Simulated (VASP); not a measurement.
A 71-atom supercell of AlN (wurtzite) holds Al vacancy in charge state -1. It is relaxed twice: without spin polarisation (moment 0, with fractional occupations from smearing), and with spin polarisation and the total moment held at 2 μB. An open-shell singlet, with opposite spins on different atoms, was not tried. The numbers are results of PBE GGA, VASP's PBE PAW potentials (set 64) (plane waves; VASP), not measurements. Run with PREC = Normal, LREAL = Auto, ISYM = 0, NELECT = 286.0, EDIFF = 1E-5, 400 eV cut-off, 1×1×1 Γ-centred mesh, Gaussian smearing of 0.050 eV, potentials Al N.

The cell is charged, with a uniform compensating background. The supercell is sampled at Γ alone, which is coarse: total energies, pressure and levels can be off, energies of defects by several tenths of an eV.

Which of these two states lies lower, and by how much?

The state with 2 μB lies lower, by 0.50 eV.

The cell is a supercell with a defect, built from AlN (wurtzite).
